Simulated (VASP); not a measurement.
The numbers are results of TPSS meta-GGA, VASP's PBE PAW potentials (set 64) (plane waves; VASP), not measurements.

The input files of a VASP run:

### INCAR
```
ALGO  =  Normal
EDIFF  =  1E-6
EDIFFG  =  -0.02
ENCUT  =  520
IBRION  =  2
ISIF  =  3
ISMEAR  =  1
ISPIN  =  2
LASPH  =  .TRUE.
LCHARG  =  .FALSE.
LMAXMIX  =  4
LMIXTAU  =  .TRUE.
LORBIT  =  10
LREAL  =  .FALSE.
LWAVE  =  .FALSE.
MAGMOM  =  3.0 -3.0 0.0 0.0 0.0 0.0
METAGGA  =  TPSS
NELM  =  100
NSW  =  60
PREC  =  Accurate
SIGMA  =  0.1
SYSTEM  =  MnO2
```

**KPOINTS**
```
kpoints
0
G
 6 6 10
```

**POSCAR**
```
MnO2
1
    4.3702201021    -0.0000000000     0.0000000000
   -0.0000000000     4.3702201021     0.0000000000
    0.0000000000     0.0000000000     2.8377850820
Mn O
2 4
Direct
  0.0000000000   0.0000000000   0.0000000000
  0.5000000000   0.5000000000   0.5000000000
  0.3033582004   0.3033582004   0.0000000000
  0.8033582004   0.1966417996   0.5000000000
  0.1966417996   0.8033582004   0.5000000000
  0.6966417996   0.6966417996   1.0000000000
```

POTCAR, in this order: Mn_pv O (PBE.64 set). Program: vasp_std.

The run wrote:

### OUTCAR
```
 ion  position               nearest neighbor table
   1  0.000  0.000  0.000-   4 1.87   5 1.87   4 1.87   5 1.87   3 1.87   6 1.87
   2  0.500  0.500  0.500-   3 1.87   6 1.87   3 1.87   6 1.87   5 1.87   4 1.87
   3  0.303  0.303  0.000-   2 1.87   2 1.87   1 1.87
   4  0.803  0.197  0.500-   1 1.87   1 1.87   2 1.87
   5  0.197  0.803  0.500-   1 1.87   1 1.87   2 1.87
   6  0.697  0.697  0.000-   2 1.87   2 1.87   1 1.87
  LATTYP: Found a simple tetragonal cell.
 ALAT       =     4.3702201021
 C/A-ratio  =     0.6493460319
 Subroutine PRICEL returns:
 Original cell was already a primitive cell.
 Subroutine GETGRP returns: Found 16 space group operations
The static configuration has the point symmetry D_2h.
 The point group associated with its full space group is D_4h.
The dynamic configuration has the point symmetry D_2h.
The overall configuration has the point symmetry D_2h.
 Subroutine INISYM returns: Found 16 space group operations
 Subroutine IBZKPT returns following result:
 Found     60 irreducible k-points:

 Following reciprocal coordinates:
            Coordinates               Weight
  0.000000  0.000000  0.000000      1.000000
  0.166667  0.000000  0.000000      4.000000
...
```

File OSZICAR:
```
       N       E                     dE             d eps       ncg     rms          rms(c)
DAV:   1     0.726862629384E+03    0.72686E+03   -0.33277E+04 11476   0.361E+03
DAV:   2     0.867997356246E+02   -0.64006E+03   -0.61378E+03 11304   0.829E+02
DAV:   3    -0.809918061884E+00   -0.87610E+02   -0.82380E+02 12480   0.322E+02
DAV:   4    -0.108782311660E+02   -0.10068E+02   -0.97664E+01 12808   0.115E+02
DAV:   5    -0.118670186291E+02   -0.98879E+00   -0.95979E+00 12546   0.307E+01    0.440E+01
DAV:   6    -0.754828051628E+02   -0.63616E+02   -0.34909E+02  7278   0.214E+02    0.248E+01
DAV:   7    -0.727628764671E+02    0.27199E+01   -0.18738E+01 10086   0.504E+01    0.121E+01
DAV:   8    -0.731360406902E+02   -0.37316E+00   -0.15417E+01  9156   0.508E+01    0.130E+01
DAV:   9    -0.719716531818E+02    0.11644E+01   -0.33788E+00  9346   0.172E+01    0.470E+00
DAV:  10    -0.721273117476E+02   -0.15566E+00   -0.14566E+00  7290   0.901E+00    0.332E+00
DAV:  11    -0.720960354484E+02    0.31276E-01   -0.70443E-02  7770   0.256E+00    0.276E+00
DAV:  12    -0.720152945522E+02    0.80741E-01   -0.25026E-01  7230   0.344E+00    0.111E+00
DAV:  13    -0.720112315644E+02    0.40630E-02   -0.54230E-02  9592   0.172E+00    0.432E-01
DAV:  14    -0.720125047989E+02   -0.12732E-02   -0.42332E-03  8642   0.595E-01    0.373E-01
DAV:  15    -0.720117271901E+02    0.77761E-03   -0.19165E-03  8064   0.345E-01    0.138E-01
DAV:  16    -0.720116870570E+02    0.40133E-04   -0.20120E-04  7456   0.119E-01    0.942E-02
DAV:  17    -0.720116316062E+02    0.55451E-04   -0.26966E-04  7434   0.113E-01    0.305E-02
DAV:  18    -0.720116313457E+02    0.26048E-06   -0.36810E-05  7994   0.405E-02    0.254E-02
DAV:  19    -0.720116291567E+02    0.21890E-05   -0.82611E-06  7740   0.224E-02    0.115E-02
DAV:  20    -0.720116292459E+02   -0.89174E-07   -0.11236E-06  4408   0.142E-02
   1 F= -.72011629E+02 E0= -.72011629E+02  d E =-.720116E+02  mag=    -0.0000
       N       E                     dE             d eps       ncg     rms          rms(c)
DAV:   1    -0.748844794474E+02   -0.28729E+01   -0.55095E+01  7200   0.916E+01    0.178E+01
DAV:   2    -0.764882186808E+02   -0.16037E+01   -0.47817E+01  8400   0.926E+01    0.225E+01
DAV:   3    -0.721643547963E+02    0.43239E+01   -0.93160E+00  8718   0.344E+01    0.576E+00
DAV:   4    -0.720695680533E+02    0.94787E-01   -0.29114E+00  9190   0.160E+01    0.397E+00
DAV:   5    -0.719973496471E+02    0.72218E-01   -0.45585E-01  8190   0.847E+00    0.140E+00
DAV:   6    -0.719979893087E+02   -0.63966E-03   -0.11294E-01  9170   0.283E+00    0.974E-01
DAV:   7    -0.719904198930E+02    0.75694E-02   -0.24430E-02  8590   0.200E+00    0.275E-01
DAV:   8    -0.719899881395E+02    0.43175E-03   -0.57277E-03  7720   0.556E-01    0.784E-02
DAV:   9    -0.719899927152E+02   -0.45757E-05   -0.41471E-04  8120   0.250E-01    0.368E-02
DAV:  10    -0.719899879683E+02    0.47469E-05   -0.41885E-05  7794   0.561E-02    0.149E-02
DAV:  11    -0.719899924353E+02   -0.44669E-05   -0.36363E-06  7112   0.207E-02    0.675E-03
DAV:  12    -0.719899919415E+02    0.49380E-06   -0.66437E-07  3714   0.885E-03
   2 F= -.71989992E+02 E0= -.71990147E+02  d E =0.216373E-01  mag=     0.0000
       N       E                     dE             d eps       ncg     rms          rms(c)
DAV:   1    -0.728132810036E+02   -0.82329E+00   -0.16000E+01  7200   0.479E+01    0.864E+00
DAV:   2    -0.723913536124E+02    0.42193E+00   -0.47682E+00  8256   0.298E+01    0.781E+00
DAV:   3    -0.720942930921E+02    0.29706E+00   -0.20677E+00  9088   0.181E+01    0.296E+00
DAV:   4    -0.720579444811E+02    0.36349E-01   -0.36770E-01  7728   0.669E+00    0.947E-01
DAV:   5    -0.720556916824E+02    0.22528E-02   -0.15254E-02  7756   0.125E+00    0.484E-01
DAV:   6    -0.720553827488E+02    0.30893E-03   -0.10288E-02  7976   0.793E-01    0.245E-01
DAV:   7    -0.720548171575E+02    0.56559E-03   -0.18257E-03  7398   0.386E-01    0.664E-02
DAV:   8    -0.720548288649E+02   -0.11707E-04   -0.15153E-04  8130   0.108E-01    0.334E-02
DAV:   9    -0.720548175414E+02    0.11323E-04   -0.30060E-05  8990   0.513E-02    0.154E-02
DAV:  10    -0.720548205806E+02   -0.30392E-05   -0.78972E-06  7524   0.241E-02    0.548E-03
DAV:  11    -0.720548220590E+02   -0.14784E-05   -0.10353E-06  3666   0.895E-03    0.231E-03
DAV:  12    -0.720548222231E+02   -0.16414E-06   -0.16385E-07  3648   0.432E-03
   3 F= -.72054822E+02 E0= -.72054945E+02  d E =-.431930E-01  mag=     0.0000
       N       E                     dE             d eps       ncg     rms          rms(c)
DAV:   1    -0.720550171653E+02   -0.19511E-03   -0.41734E-03  7200   0.787E-01    0.142E-01
DAV:   2    -0.720549187937E+02    0.98372E-04   -0.15348E-03  8464   0.555E-01    0.143E-01
DAV:   3    -0.720548088092E+02    0.10998E-03   -0.53234E-04  9020   0.306E-01    0.403E-02
DAV:   4    -0.720548117358E+02   -0.29266E-05   -0.80178E-05  7224   0.762E-02    0.152E-02
DAV:   5    -0.720548113917E+02    0.34407E-06   -0.38368E-06  6674   0.227E-02
   4 F= -.72054811E+02 E0= -.72054932E+02  d E =-.431821E-01  mag=    -0.0000
       N       E                     dE             d eps       ncg     rms          rms(c)
DAV:   1    -0.720524426296E+02    0.23691E-02   -0.10722E+00  7256   0.716E+00    0.489E-01
DAV:   2    -0.720572113739E+02   -0.47687E-02   -0.46248E-02  8118   0.228E+00    0.476E-01
DAV:   3    -0.720568375949E+02    0.37378E-03   -0.42524E-03  9772   0.928E-01    0.159E-01
DAV:   4    -0.720567770784E+02    0.60516E-04   -0.77722E-04  7584   0.248E-01    0.737E-02
DAV:   5    -0.720567265732E+02    0.50505E-04   -0.10668E-04  8892   0.104E-01    0.346E-02
DAV:   6    -0.720567542313E+02   -0.27658E-04   -0.46918E-05  7728   0.762E-02    0.143E-02
DAV:   7    -0.720567519933E+02    0.22380E-05   -0.38818E-06  6960   0.190E-02    0.642E-03
DAV:   8    -0.720567519652E+02    0.28092E-07   -0.41640E-07  3636   0.686E-03
   5 F= -.72056752E+02 E0= -.72056885E+02  d E =-.194057E-02  mag=     0.0000
       N       E                     dE             d eps       ncg     rms          rms(c)
DAV:   1    -0.720567172600E+02    0.34733E-04   -0.14596E-02  7256   0.835E-01    0.572E-02
DAV:   2    -0.720567699892E+02   -0.52729E-04   -0.61668E-04  8148   0.261E-01    0.538E-02
DAV:   3    -0.720567694955E+02    0.49363E-06   -0.56100E-05  9870   0.106E-01    0.191E-02
DAV:   4    -0.720567702249E+02   -0.72937E-06   -0.10361E-05  7664   0.311E-02    0.872E-03
DAV:   5    -0.720567704053E+02   -0.18037E-06   -0.13719E-06  4258   0.121E-02
   6 F= -.72056770E+02 E0= -.72056902E+02  d E =-.195901E-02  mag=    -0.0000
       N       E                     dE             d eps       ncg     rms          rms(c)
DAV:   1    -0.720577910210E+02   -0.10208E-02   -0.43539E-02  7200   0.181E+00    0.264E-01
DAV:   2    -0.720571846383E+02    0.60638E-03   -0.25378E-03  7868   0.651E-01    0.182E-01
DAV:   3    -0.720570913742E+02    0.93264E-04   -0.10198E-03  9744   0.426E-01    0.132E-01
DAV:   4    -0.720569768657E+02    0.11451E-03   -0.39515E-04  9502   0.246E-01    0.371E-02
DAV:   5    -0.720569741731E+02    0.26926E-05   -0.38672E-05  7762   0.578E-02    0.159E-02
DAV:   6    -0.720569701167E+02    0.40564E-05   -0.66003E-06  6810   0.229E-02    0.830E-03
DAV:   7    -0.720569698953E+02    0.22135E-06   -0.14022E-06  4436   0.122E-02
   7 F= -.72056970E+02 E0= -.72057110E+02  d E =-.199490E-03  mag=     0.0000
```

### OUTCAR
```
------------------------ aborting loop because EDIFF is reached ----------------------------------------
  FORCE on cell =-STRESS in cart. coord.  units (eV):
  Direction    XX          YY          ZZ          XY          YZ          ZX
  --------------------------------------------------------------------------------------
  Total       -0.0849268     -0.0849268     -0.0197053     -0.0000000      0.0000000      0.0000000
  in kB       -2.4317655     -2.4317655     -0.5642357     -0.0000000      0.0000000      0.0000000
  external PRESSURE =      -1.8092556 kB  Pullay stress =       0.0000000 kB
  volume of cell :       55.95
      direct lattice vectors                 reciprocal lattice vectors
     4.409790783  0.000000000  0.000000000     0.226768128 -0.000000000  0.000000000
     0.000000000  4.409790783  0.000000000    -0.000000000  0.226768128  0.000000000
     0.000000000  0.000000000  2.877383051     0.000000000  0.000000000  0.347538017
 POSITION                                       TOTAL-FORCE (eV/Angst)
 -----------------------------------------------------------------------------------
      0.00000      4.40979      2.87738         0.000000     -0.000000     -0.000000
      2.20490      2.20490      1.43869         0.000000     -0.000000     -0.000000
      1.34229      1.34229      0.00000         0.001630      0.001630      0.000000
      3.54719      0.86260      1.43869         0.001630     -0.001630     -0.000000
      0.86260      3.54719      1.43869        -0.001630      0.001630     -0.000000
      3.06750      3.06750      2.87738        -0.001630     -0.001630     -0.000000
 -----------------------------------------------------------------------------------
    total drift:                                0.000000      0.000000      0.000000
  FREE ENERGIE OF THE ION-ELECTRON SYSTEM (eV)
  ---------------------------------------------------
  free  energy   TOTEN  =       -72.0569698953 eV

  energy  without entropy=      -72.0573897972  energy(sigma->0) =      -72.05710986

 total charge

# of ion       s       p       d       tot
------------------------------------------
    1        0.347   6.452   4.907  11.706
    2        0.347   6.452   4.907  11.706
    3        1.553   3.450   0.000   5.003
    4        1.553   3.450   0.000   5.003
    5        1.553   3.450   0.000   5.003
    6        1.553   3.450   0.000   5.003
--------------------------------------------------
tot          6.908  26.704   9.814  43.426

 magnetization (x)

# of ion       s       p       d       tot
------------------------------------------
    1        0.005   0.019   2.543   2.567
    2       -0.005  -0.019  -2.543  -2.567
    3       -0.001  -0.054   0.000  -0.055
    4        0.001   0.054   0.000   0.055
    5        0.001   0.054   0.000   0.055
    6       -0.001  -0.054   0.000  -0.055
--------------------------------------------------
tot          0.000   0.000   0.000   0.000

 reached required accuracy - stopping structural energy minimisation
```
(Selected blocks of OUTCAR.)

File CONTCAR:
```
MnO2
   1.00000000000000
     4.4097907827861080    0.0000000000000000    0.0000000000000000
     0.0000000000000000    4.4097907827861080    0.0000000000000000
     0.0000000000000000    0.0000000000000000    2.8773830513072998
  Mn              O
     2     4
Direct
     0.0000000000000000    1.0000000000000000    1.0000000000000000
     0.5000000000000000    0.5000000000000000    0.5000000000000000
     0.3043892817723852    0.3043892817723852    0.0000000000000000
     0.8043892817723853    0.1956107182276148    0.5000000000000000
     0.1956107182276148    0.8043892817723853    0.5000000000000000
     0.6956107182276147    0.6956107182276147    1.0000000000000000
```

OUTCAR:
```
 val. band max:        5.1044713010   @ k =   0.5000   0.5000   0.1000

 cond. band min:       5.1708170126   @ k =   0.5000   0.5000   0.1000


 Fermi energy:         5.1129267012

 spin component 1

 k-point     1 :       0.0000    0.0000    0.0000
  band No.  band energies     occupation
      1     -46.2542      1.00000
      2     -46.1648      1.00000
      3     -46.0747      1.00000
      4     -43.2760      1.00000
      5     -43.2101      1.00000
      6     -43.1886      1.00000
      7     -15.2289      1.00000
      8     -13.3805      1.00000
      9     -13.0993      1.00000
     10     -12.9835      1.00000
     11      -2.6636      1.00000
     12      -1.7494      1.00000
     13      -1.2176      1.00000
     14      -0.4510      1.00000
     15      -0.1393      1.00000
     16       1.1445      1.00000
     17       1.2381      1.00000
     18       1.7024      1.00000
     19       2.5961      1.00000
     20       2.6038      1.00000
     21       3.3688      1.00000
     22       3.5328      1.00000
     23       4.0289      1.00000
     24       4.1254      1.00000
     25       4.7064      1.00000
     26       5.0497      0.93382
     27       5.6054     -0.00000
     28       6.3390     -0.00000
     29       7.1887      0.00000
     30       8.3929      0.00000

 k-point     2 :       0.1667    0.0000    0.0000
  band No.  band energies     occupation
      1     -46.2543      1.00000
      2     -46.1649      1.00000
      3     -46.0748      1.00000
      4     -43.2760      1.00000
      5     -43.2101      1.00000
      6     -43.1887      1.00000
      7     -15.1231      1.00000
      8     -13.5160      1.00000
      9     -13.1031      1.00000
     10     -13.0035      1.00000
     11      -2.4804      1.00000
     12      -1.6598      1.00000
     13      -1.0354      1.00000
     14      -0.4465      1.00000
     15      -0.1040      1.00000
     16       0.9311      1.00000
...
```

Energy and stress use the plane-wave basis of the starting cell.

The compound is MnO2 in the rutile structure. This run relaxes it. Symmetry was kept, so distortions that lower it aren't found. The start isn't this level's minimum: the cell grows from 54.20 to 55.95 Å^3. The two Mn were set antiparallel, and other magnetic orders weren't tried. The result is metallic: band 26 is partly filled, so the printed band maximum and minimum are only the levels nearest the Fermi energy, not the edges of a gap.
